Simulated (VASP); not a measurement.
**SnPb3S4: single point with PBE**

The system is SnPb3S4.

```xyz
8
Lattice="6.0161 -0.0062 -0.0036 -0.0063 6.0105 0.0030 -3.0079 -2.9997 5.9624" Properties=species:S:1:pos:R:3 pbc="T T T"
Sn    0.1032   -0.1037    5.9618
Pb    0.0401    2.9616    2.9792
Pb    3.0514   -0.0461    2.9735
Pb    0.0440   -0.0469   -0.0003
S    -0.0066   -2.8087    5.9675
S     2.9867    3.0229    2.9543
S    -3.2150    0.0187    5.9709
S    -0.0137    0.0166    3.0032
```

```
Program                : VASP 6.6.1
Task                   : single point
Functional             : PBE
Potentials or basis    : VASP PAW PBE potentials, release 64 (Sn_d, Pb_d, S)
Cutoff                 : 520 eV
k mesh                 : 4 × 4 × 4
Occupations            : gaussian, width 0.2 eV
Spin                   : no spin polarisation
Dipole correction      : no
Further INCAR settings : ALGO = Normal; EDIFF = 1e-07; NBANDS = 50
```

```json
{
 "Pressure": "0.0 GPa",
 "Largest force": "0.022 eV/Å",
 "Band gap on the k mesh": "0.09 eV"
}
```

Forces in eV/Å, atoms in the order of the input:
```
Sn  -0.011  0.008  0.002
Pb  -0.005  0.005  0.003
Pb  -0.004  0.005  0.006
Pb  -0.007  0.010  0.002
S    0.015  0.003 -0.005
S    0.003 -0.006 -0.006
S    0.006 -0.020 -0.005
S    0.003 -0.005  0.003
```

Stress tensor (GPa, compression positive):
```
-0.06 -0.04  0.00
-0.04  0.02  0.00
 0.00  0.00 -0.09
```

Levels at points of the mesh, in eV from the valence-band top:
```csv
k point,band 38,band 39,band 40,band 41,band 42,band 43
"(0.00, 0.00, 0.00)",-2.35,-1.34,-1.08,1.73,1.91,3.14
"(0.50, 0.00, 0.00)",-1.52,-1.37,-1.07,1.35,1.55,1.63
"(0.00, 0.50, 0.00)",-1.50,-1.37,-1.08,1.37,1.56,1.63
"(0.50, 0.50, 0.00)",-1.06,-0.46,0.00,0.09,0.18,1.03
"(0.00, 0.00, 0.50)",-2.99,-1.99,-1.63,2.03,2.11,3.40
"(0.50, 0.00, 0.50)",-1.51,-1.38,-1.08,1.35,1.55,1.63
"(0.00, 0.50, 0.50)",-1.51,-1.37,-1.07,1.38,1.56,1.63
"(0.50, 0.50, 0.50)",-1.10,-0.61,-0.05,0.27,0.31,1.03
```

Run time: 4.5 min on 1 thread of Intel(R) Xeon(R) 6975P-C (Granite Rapids), with other jobs on the host, peak memory 0.53 GiB.

Caveat: spin-orbit coupling is left out, which moves the levels of the heavy elements. A k mesh can miss the band edges.
